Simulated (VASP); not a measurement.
Elastic constants (GPa) of a crystal from PBE GGA, VASP's PBE PAW potentials (set 64) run with VASP:

|  | xx | yy | zz | yz | xz | xy |
|---|---|---|---|---|---|---|
| xx | 51.2 | 11.2 | 28.2 | 0.0 | -14.8 | 0.0 |
| yy | 11.2 | 94.1 | 31.8 | 0.0 | 14.2 | 0.0 |
| zz | 28.2 | 31.8 | 72.0 | 0.0 | -14.8 | 0.0 |
| yz | 0.0 | 0.0 | 0.0 | 46.1 | 0.0 | 11.7 |
| xz | -14.8 | 14.2 | -14.8 | 0.0 | 35.0 | 0.0 |
| xy | 0.0 | 0.0 | 0.0 | 11.7 | 0.0 | 18.8 |

The Cartesian frame is that of a rhombohedral cell with lattice vectors (4.021, −2.193, −0.002), (4.021, 2.193, −0.002) and (2.827, 0, 3.604) Å, so the trigonal axis lies in the xz plane, not along z. Finite-difference elastic constants of metals are sensitive to mesh and smearing; shear constants can be off by tens of GPa.

Question: Work out the Voigt, Reuss and Hill moduli, Young's modulus and Poisson's ratio.

Answer: All eigenvalues are positive (smallest 14.5 GPa), so the crystal is stable. K_V = (C11+C22+C33+2(C12+C13+C23))/9 = (217.3 + 2×71.2)/9 = 40.0 GPa; G_V = (217.3 − 71.2 + 3×99.9)/15 = 29.7 GPa. From the compliances, K_R = 34.7 GPa and G_R = 20.9 GPa. Hill: K = 37.3 GPa, G = 25.3 GPa, E = 9KG/(3K+G) = 61.9 GPa, ν = (3K−2G)/(2(3K+G)) = 0.224. K/G = 1.48, below Pugh's 1.75; universal anisotropy A^U = 2.26.

Question: With a density of 6.36 g/cm³, what are the mean sound speeds?

Answer: v_l = √((K+4G/3)/ρ) = 3.34 km/s and v_t = √(G/ρ) = 2.0 km/s. The crystal is Sb (a7), trigonal.

The compound is Sb in the a7 structure. It was relaxed first, which changed the volume by +5 %.
